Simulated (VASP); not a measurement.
VASP input:

**POSCAR**
```
Sb
1
    4.0364890000    -2.1981000000     0.0000000000
    4.0364890000     2.1981000000     0.0000000000
    2.8394960000     0.0000000000     3.6141590000
Sb
3
Direct
  0.2335000000   0.2335000000   0.2335000000
  0.7665000000   0.7665000000   0.7665000000
  0.8165000000   0.8165000000   0.8165000000
```

### INCAR
```
SYSTEM = Sb
PREC = Accurate
ENCUT = 400
EDIFF = 1E-6
NELM = 40
ALGO = Normal
LREAL = .FALSE.
LASPH = .TRUE.
ISMEAR = 1
SIGMA = 0.1
GGA = PE
LMAXMIX = 4
LWAVE = .FALSE.
LCHARG = .FALSE.
ISIF = 2
```

KPOINTS:
```
Automatic mesh
0
Gamma
8 8 8
0 0 0
```

POTCAR, in this order: Sb (PBE.64 set). Program: vasp_std.

The resulting files:

**standard output**
```
...
 WARNING: CNORMN: search vector ill defined
 WARNING: CNORMN: search vector ill defined
 WARNING: CNORMN: search vector ill defined
 WARNING: CNORMN: search vector ill defined
 WARNING: CNORMN: search vector ill defined
 WARNING: CNORMN: search vector ill defined
 WARNING: CNORMN: search vector ill defined
 WARNING: CNORMN: search vector ill defined
 WARNING: CNORMN: search vector ill defined
 WARNING: CNORMN: search vector ill defined
 WARNING: CNORMN: search vector ill defined
 WARNING: CNORMN: search vector ill defined
 WARNING: CNORMN: search vector ill defined
 WARNING: CNORMN: search vector ill defined
 WARNING: CNORMN: search vector ill defined
 WARNING: CNORMN: search vector ill defined
 WARNING: CNORMN: search vector ill defined
 WARNING: CNORMN: search vector ill defined
 WARNING: CNORMN: search vector ill defined
 WARNING: CNORMN: search vector ill defined
 WARNING: CNORMN: search vector ill defined
 WARNING: CNORMN: search vector ill defined
 WARNING: CNORMN: search vector ill defined
 WARNING: CNORMN: search vector ill defined
 WARNING: CNORMN: search vector ill defined
 WARNING: CNORMN: search vector ill defined
 WARNING: CNORMN: search vector ill defined
 WARNING: CNORMN: search vector ill defined
 WARNING: CNORMN: search vector ill defined
 WARNING: CNORMN: search vector ill defined
 WARNING: CNORMN: search vector ill defined
 WARNING: CNORMN: search vector ill defined
 WARNING: CNORMN: search vector ill defined
 WARNING: CNORMN: search vector ill defined
 WARNING: CNORMN: search vector ill defined
 WARNING: CNORMN: search vector ill defined
 WARNING: CNORMN: search vector ill defined
 WARNING: CNORMN: search vector ill defined
 WARNING: CNORMN: search vector ill defined
DAV:  40     0.313041464542E+03    0.12393E-02   -0.62161E-04  1994   0.130E-01

 -----------------------------------------------------------------------------
|                                                                             |
|           W    W    AA    RRRRR   N    N  II  N    N   GGGG   !!!           |
|           W    W   A  A   R    R  NN   N  II  NN   N  G    G  !!!           |
|           W    W  A    A  R    R  N N  N  II  N N  N  G       !!!           |
|           W WW W  AAAAAA  RRRRR   N  N N  II  N  N N  G  GGG   !            |
|           WW  WW  A    A  R   R   N   NN  II  N   NN  G    G                |
|           W    W  A    A  R    R  N    N  II  N    N   GGGG   !!!           |
|                                                                             |
|     The electronic self-consistency was not achieved in the given           |
|     number of steps (NELM). The forces and other quantities evaluated       |
|     might not be reliable so examine the results carefully. If you find     |
|     spurious results, we suggest increasing NELM, if you were close to      |
|     convergence or switching to a different ALGO or adjusting the           |
|     density mixing parameters otherwise.                                    |
|                                                                             |
 -----------------------------------------------------------------------------

   1 F= 0.31304146E+03 E0= 0.31304074E+03  d E =0.218501E-02
```

File OUTCAR:
```
------------------------ aborting loop EDIFF was not reached (unconverged)  ----------------------------
  FORCE on cell =-STRESS in cart. coord.  units (eV):
  Direction    XX          YY          ZZ          XY          YZ          ZX
  --------------------------------------------------------------------------------------
  Total      441.8964892      6.0060238     53.8189639      0.0000000      0.0000000    144.3648273
  in kB    11039.3286679    150.0407283   1344.4895928      0.0000000      0.0000000   3606.4798319
  external PRESSURE =    4177.9529964 kB  Pullay stress =       0.0000000 kB
  volume of cell :       64.13
      direct lattice vectors                 reciprocal lattice vectors
     4.036489000 -2.198100000  0.000000000     0.123870027 -0.227469178 -0.097319583
     4.036489000  2.198100000  0.000000000     0.123870027  0.227469178 -0.097319583
     2.839496000  0.000000000  3.614159000     0.000000000  0.000000000  0.276689542
 POSITION                                       TOTAL-FORCE (eV/Angst)
 -----------------------------------------------------------------------------------
      2.54806      0.00000      0.84391         1.552770      0.000000      0.514270
      8.36441      0.00000      2.77025      -802.203465      0.000000   -265.685936
      8.91004      0.00000      2.95096       800.650695      0.000000    265.171666
 -----------------------------------------------------------------------------------
    total drift:                               -1.257949      0.000000     -0.416634
  FREE ENERGIE OF THE ION-ELECTRON SYSTEM (eV)
  ---------------------------------------------------
  free  energy   TOTEN  =       313.0414645423 eV

  energy  without entropy=      313.0392795340  energy(sigma->0) =      313.04073621
```
(Selected blocks of OUTCAR.)

Read the log: what went wrong, and how is it fixed?

The cause: one atom is typed twice, on or next to the same site. The run did not converge; its last values are not results. To mend it, correct POSCAR.
**POSCAR**
```
Sb
1
    4.0364890000    -2.1981000000     0.0000000000
    4.0364890000     2.1981000000     0.0000000000
    2.8394960000     0.0000000000     3.6141590000
Sb
2
Direct
  0.2335000000   0.2335000000   0.2335000000
  0.7665000000   0.7665000000   0.7665000000
```
The mended run (PBE GGA, plane waves, VASP's PBE PAW potentials (set 64)) converges, and its OSZICAR ends with
```
   1 F= -.82800092E+01 E0= -.82799179E+01  d E =-.273895E-03
```

The compound is Sb in the a7 structure. The cell was not relaxed at this level.
